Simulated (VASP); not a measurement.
# NaZrSb (P6_3mc) in VASP: reference runs

Aim: a first look at NaZrSb with PBE, on the cell as given.

Everything below comes from runs of VASP 6.6.1. Logs are shortened: lines on timing, memory, paths and dates and some standing lists are left out, and cuts for length are marked.

## Step 1: The structure

Symmetry: P6_3mc, No. 186, hexagonal system. Conventional cell: a = 3.525 Å, b = 3.525 Å, c = 11.540 Å, α = 90.00°, β = 90.00°, γ = 120.00°. Na (site symmetry 3m) has 3 Zr at 2.33 Å as nearest neighbours. Zr (site symmetry 3m) is surrounded by 3 Na at 2.33 Å and 3 Sb at 2.64 Å. Around Sb (site symmetry 3m) lie 3 Zr at 2.64 Å.

The cell was built by a generator and needn't be a form met in nature.

## Step 2: Single point, PBE

File INCAR:

```
PREC = Accurate ; ENCUT = 520
EDIFF = 1E-7 ; ISMEAR = -1
SIGMA = 0.05 ; LREAL = F
LASPH = T ; NELM = 60
ALGO = Normal ; ISIF = 2
LWAVE = F ; LCHARG = T
GGA = PE ; LELF = T
LVHAR = T ; NBANDS = 33
```

File KPOINTS:

```
regular mesh
0
Gamma
  9 9 3
```

File POSCAR:

```
NaZrSb
1.0
    3.5245300300      0.0000000000      0.0000000000
   -1.7622650200      3.0523325500      0.0000000000
    0.0000000000      0.0000000000     11.5396973400
Na Zr Sb
2 2 2
Direct
    0.0000000000      0.0000000000      0.0008180000
    0.0000000000      0.0000000000      0.5008180000
    0.6666666700      0.3333333300      0.0993530000
    0.3333333300      0.6666666700      0.5993530000
    0.6666666700      0.3333333300      0.7444689900
    0.3333333300      0.6666666700      0.2444689900
```

Potentials or basis: VASP PAW PBE potentials, release 64 (Na_pv, Zr_sv, Sb).

Run with:

```bash
cat potpaw_PBE.64/Na_pv/POTCAR potpaw_PBE.64/Zr_sv/POTCAR potpaw_PBE.64/Sb/POTCAR > POTCAR
mpirun -np 1 vasp_std > vasp.out
```

OUTCAR:

```text
PREC = Accurate
   ENCUT = 520
   EDIFF = 1E-7
   ISMEAR = -1
   LREAL = F
   LASPH = T
   NELM = 60
   ISIF = 2
   GGA = PE

 ion  position               nearest neighbor table
   1  0.000  0.000  0.001-   3 2.33   3 2.33   3 2.33
   2  0.000  0.000  0.501-   4 2.33   4 2.33   4 2.33
   3  0.667  0.333  0.099-   1 2.33   1 2.33   1 2.33   6 2.64   6 2.64   6 2.64
   4  0.333  0.667  0.599-   2 2.33   2 2.33   2 2.33   5 2.64   5 2.64   5 2.64
   5  0.667  0.333  0.744-   4 2.64   4 2.64   4 2.64
   6  0.333  0.667  0.244-   3 2.64   3 2.64   3 2.64

  LATTYP: Found a hexagonal cell.
 ALAT       =     3.5245300300
 C/A-ratio  =     3.2741095243

  Lattice vectors:

 A1 = (   3.5245300300,   0.0000000000,   0.0000000000)
 A2 = (  -1.7622650200,   3.0523325500,   0.0000000000)
 A3 = (   0.0000000000,   0.0000000000,  11.5396973400)

Analysis of symmetry for initial positions (statically):
=====================================================================
 Subroutine PRICEL returns:
 Original cell was already a primitive cell.

 Routine SETGRP: Setting up the symmetry group for a
 hexagonal supercell.

 Subroutine GETGRP returns: Found 12 space group operations
 (whereof  6 operations were pure point group operations)
 out of a pool of 24 trial point group operations.

The static configuration has the point symmetry C_3v.
 The point group associated with its full space group is C_6v.

Analysis of symmetry for dynamics (positions and initial velocities):
=====================================================================
 Subroutine PRICEL returns:
 Original cell was already a primitive cell.

 Routine SETGRP: Setting up the symmetry group for a
 hexagonal supercell.

 Subroutine GETGRP returns: Found 12 space group operations
 (whereof  6 operations were pure point group operations)
 out of a pool of 24 trial point group operations.

The dynamic configuration has the point symmetry C_3v.
 The point group associated with its full space group is C_6v.

 Subroutine INISYM returns: Found 12 space group operations
 (whereof  6 operations are pure point group operations),
 and found     1 'primitive' translations

----------------------------------------------------------------------------------------

                                     Primitive cell

  volume of cell :     124.1445

  direct lattice vectors                    reciprocal lattice vectors
     3.524530030  0.000000000  0.000000000     0.283725771  0.163809150  0.000000000
    -1.762265020  3.052332550  0.000000000     0.000000000  0.327618300  0.000000000
     0.000000000  0.000000000 11.539697340     0.000000000  0.000000000  0.086657385

  length of vectors
     3.524530030  3.524530039 11.539697340     0.327618300  0.327618300  0.086657385

  position of ions in fractional coordinates (direct lattice)
     0.000000000  0.000000000  0.000818000
     0.000000000  0.000000000  0.500818000
     0.666666670  0.333333330  0.099353000
     0.333333330  0.666666670  0.599353000
     0.666666670  0.333333330  0.744468990
     0.333333330  0.666666670  0.244468990

  ion indices of the primitive-cell ions
   primitive index   ion index
                 1           1
                 2           2
                 3           3
                 4           4
                 5           5
                 6           6

----------------------------------------------------------------------------------------

 KPOINTS: regular mesh

Automatic generation of k-mesh.
 Grid dimensions read from file:
 generate k-points for:    9    9    3

 Generating k-lattice:

  Cartesian coordinates                     Fractional coordinates (reciprocal lattice)
     0.031525086  0.018201017  0.000000000     0.111111111  0.000000000  0.000000000
     0.000000000  0.036402033  0.000000000     0.000000000  0.111111111  0.000000000
     0.000000000  0.000000000  0.028885795     0.000000000  0.000000000  0.333333333

  Length of vectors
     0.036402033  0.036402033  0.028885795

  Shift w.r.t. Gamma in fractional coordinates (k-lattice)
     0.000000000  0.000000000  0.000000000

 Subroutine IBZKPT returns following result:
 ===========================================

 Found     24 irreducible k-points:

 Following reciprocal coordinates:
            Coordinates               Weight
  0.000000  0.000000  0.000000      1.000000
  0.111111  0.000000  0.000000      6.000000
  0.222222  0.000000  0.000000      6.000000
  0.333333  0.000000  0.000000      6.000000
  0.444444  0.000000  0.000000      6.000000
  0.111111  0.111111  0.000000      6.000000
[... 16 lines left out ...]
  0.333333  0.222222  0.333333     24.000000
  0.333333  0.333333  0.333333      4.000000
   k-points           NKPTS =     24   k-points in BZ     NKDIM =     24   number of bands    NBANDS=     33
   number of dos      NEDOS =    301   number of ions     NIONS =      6
   total plane-waves  NPLWV =  70560
   dimension x,y,z NGX =    28 NGY =   28 NGZ =   90
   dimension x,y,z NGXF=    56 NGYF=   56 NGZF=  180
   ions per type =               2   2   2
   NGX,Y,Z   is equivalent  to a cutoff of  13.21, 13.21, 12.97 a.u.
   NGXF,Y,Z  is equivalent  to a cutoff of  26.41, 26.41, 25.93 a.u.
 SYSTEM =  unknown system
   PREC   = accura    normal or accurate (medium, high low for compatibility)
   ISTART =      0    job   : 0-new  1-cont  2-samecut
   ICHARG =      2    charge: 1-file 2-atom 10-const
   ISPIN  =      1    spin polarized calculation?
   LNONCOLLINEAR =      F non collinear calculations
   LSORBIT =      F    spin-orbit coupling
   LASPH  =      T    aspherical Exc in radial PAW
   ENCUT  =  520.0 eV  38.22 Ry    6.18 a.u.   6.55  6.55 21.46*2*pi/ulx,y,z
   NELM   =     60;   NELMIN=  2; NELMDL= -5     # of ELM steps
   EDIFF  = 0.1E-06   stopping-criterion for ELM
   LREAL  =      F    real-space projection
   EDIFFG = 0.1E-05   stopping-criterion for IOM
   NSW    =      0    number of steps for IOM
   IBRION =     -1    ionic relax: 0-MD 1-quasi-New 2-CG
   NFREE  =      0    steps in history (QN), initial steepest desc. (CG)
   ISIF   =      2    stress and relaxation
   ISYM   =      2    0-nonsym 1-usesym 2-fastsym
   POTIM  = 0.5000    time-step for ionic-motion
   TEBEG  =    0.0;   TEEND  =   0.0 temperature during run
   PSTRESS=    0.0 pullay stress
   NELECT =      48.0000    total number of electrons
   NUPDOWN=      -1.0000    fix difference up-down
   EMIN   =  10.00;   EMAX   =-10.00  energy-range for DOS
   EFERMI =   0.00;   METHOD = LEGACY
   ISMEAR =    -1;   SIGMA  =   0.05  broadening in eV -4-tet -1-fermi 0-gaus
   EFERMI_NEDOS =   21; number of points for ismear=-14 and -15
   IALGO  =     38    algorithm
   IMIX   =      4    mixing-type and parameters
     AMIX     =   0.40;   BMIX     =  1.00
     AMIX_MAG =   1.60;   BMIX_MAG =  1.00
  volume/ion in A,a.u.               =      20.69       139.63
  Fermi-wavevector in a.u.,A,eV,Ry     =   1.192649  2.253780 19.353094  1.422412
  Thomas-Fermi vector in A             =   2.328682
   LORBIT       =      0    0 simple, 1 ext, 2 COOP (PROOUT), +10 PAW based schemes
   GGA     = PE    functional components
   LHFCALC =     F    Hartree Fock is set to
   AEXX    =    0.0000 exact exchange contribution
   IVDW    =     0    specifies the selected vdW correction
   LEPSILON=     F    determine dielectric tensor
   LRPA    =     F    only Hartree local field effects (RPA)
 non-spin polarized calculation
  energy-cutoff  :      520.00
  volume of cell :      124.14
 maximum number of plane-waves:      3379
 NGX is ok and might be reduce to    28
   NGX = 13   NGY = 13   NGZ = 43

 number of electron      48.0000005 magnetization

 Free energy of the ion-electron system (eV)
  ---------------------------------------------------
  ext. energy  EPLUGINS =         0.00000000
  ---------------------------------------------------
  free energy    TOTEN  =       -18.02394182 eV

  energy without entropy =      -17.98405105  energy(sigma->0) =      -18.00399643

 E-fermi :   7.7368     XC(G=0): -10.2966

 val. band max:        7.7280760872   @ k =   0.2222   0.1111   0.0000
 cond. band min:       7.7398852315   @ k =   0.2222   0.2222   0.3333
 fundamental gap:      0.0118091443
 Fermi energy:         7.7367949841

 k-point     1 :       0.0000    0.0000    0.0000
  band No.  band energies     occupation
      1     -40.7497      2.00000
      2     -40.7497      2.00000
      3     -19.1561      2.00000
      4     -19.1561      2.00000
      5     -19.1560      2.00000
      6     -19.1560      2.00000
[... 25 lines left out ...]
     32      13.2380      0.00000
     33      13.5199      0.00000

 k-point     2 :       0.1111    0.0000    0.0000
  band No.  band energies     occupation
      1     -40.7462      2.00000
      2     -40.7462      2.00000
      3     -19.2452      2.00000
      4     -19.2443      2.00000
      5     -19.1842      2.00000
      6     -19.1840      2.00000
[... 25 lines left out ...]
     32      12.6881      0.00000
     33      13.0744      0.00000

 k-point     3 :       0.2222    0.0000    0.0000
  band No.  band energies     occupation
      1     -40.7373      2.00000
      2     -40.7373      2.00000
      3     -19.3827      2.00000
      4     -19.3816      2.00000
      5     -19.2515      2.00000
      6     -19.2512      2.00000
[... 25 lines left out ...]
     32      12.7023      0.00000
     33      12.8687      0.00000

 k-point     4 :       0.3333    0.0000    0.0000
  band No.  band energies     occupation
      1     -40.7272      2.00000
      2     -40.7272      2.00000
      3     -19.5071      2.00000
      4     -19.5062      2.00000
      5     -19.3225      2.00000
      6     -19.3221      2.00000
[... 673 lines left out ...]
     32      11.2917      0.00000
     33      12.5798      0.00000

 k-point    23 :       0.3333    0.2222    0.3333
  band No.  band energies     occupation
      1     -40.7177      2.00000
      2     -40.7177      2.00000
      3     -19.5845      2.00000
      4     -19.5844      2.00000
      5     -19.4085      2.00000
      6     -19.4081      2.00000
[... 25 lines left out ...]
     32      11.7890      0.00000
     33      12.2170      0.00000

 k-point    24 :       0.3333    0.3333    0.3333
  band No.  band energies     occupation
      1     -40.7159      2.00000
      2     -40.7159      2.00000
      3     -19.6026      2.00000
      4     -19.6026      2.00000
      5     -19.3967      2.00000
      6     -19.3962      2.00000
[... 25 lines left out ...]
     32      11.5661      0.00000
     33      12.5853      0.00000

------------------------ aborting loop because EDIFF is reached ----------------------------------------

  FORCE on cell =-STRESS in cart. coord.  units (eV):
  Direction    XX          YY          ZZ          XY          YZ          ZX
  --------------------------------------------------------------------------------------
  -------------------------------------------------------------------------------------
  Total       26.6877332     26.6877333     18.0321353     -0.0000000      0.0000000     -0.0000000
  in kB      344.4250956    344.4250973    232.7181513     -0.0000006      0.0000000     -0.0000000
  external PRESSURE =     307.1894481 kB  Pullay stress =       0.0000000 kB

 VOLUME and BASIS-vectors are now :
 -----------------------------------------------------------------------------
  energy-cutoff  :      520.00
  volume of cell :      124.14
      direct lattice vectors                 reciprocal lattice vectors
     3.524530030  0.000000000  0.000000000     0.283725771  0.163809150  0.000000000
    -1.762265020  3.052332550  0.000000000     0.000000000  0.327618300  0.000000000
     0.000000000  0.000000000 11.539697340     0.000000000  0.000000000  0.086657385

 POSITION                                       TOTAL-FORCE (eV/Angst)
 -----------------------------------------------------------------------------------
      0.00000      0.00000      0.00944         0.000000     -0.000000     -5.173238
      0.00000      0.00000      5.77929         0.000000      0.000000     -5.173238
      1.76227      1.01744      1.14650         0.000000     -0.000000      1.454668
     -0.00000      2.03489      6.91635        -0.000000     -0.000000      1.454668
      1.76227      1.01744      8.59095         0.000000      0.000000      3.718570
     -0.00000      2.03489      2.82110        -0.000000     -0.000000      3.718570
 -----------------------------------------------------------------------------------
    total drift:                               -0.000000     -0.000000     -0.000839

  FREE ENERGIE OF THE ION-ELECTRON SYSTEM (eV)
  ---------------------------------------------------
  free  energy   TOTEN  =       -18.0239418156 eV

  energy  without entropy=      -17.9840510479  energy(sigma->0) =      -18.00399643
```

Run time: 69 s. Hardware: 1 thread of Intel Xeon 6975P-C (Granite Rapids), shared host; peak memory 0.3 GiB.

Results:

| Property | Result |
| --- | --- |
| Free energy | -18.0239 eV |
| Pressure | 30.7 GPa |
| Largest force | 5.173 eV/Å |
| Band gap on the k mesh | 0.01 eV, indirect (least direct gap 0.10 eV) |

Forces on the atoms (eV/Å):
```
Na   0.000  0.000 -5.173
Na   0.000  0.000 -5.173
Zr   0.000  0.000  1.455
Zr   0.000  0.000  1.455
Sb   0.000  0.000  3.719
Sb   0.000  0.000  3.719
```

Levels at points of the mesh, in eV from the valence-band top:
```
           k point  band 22  band 23  band 24  band 25  band 26  band 27
(0.00, 0.00, 0.00)    -0.60    -0.60    -0.60     1.28     1.28     1.36
```

Caveat: the pressure on the cell as given is tens of GPa; spin-orbit coupling is left out, which moves the levels of the heavy elements; an odd mesh through Γ misses points on the zone boundary, where band edges often lie; forces of over 1 eV/Å show positions far from the minimum, so gaps and moduli don't describe the material at rest. A hybrid or GW would open this gap; PBE tends to underestimate it.
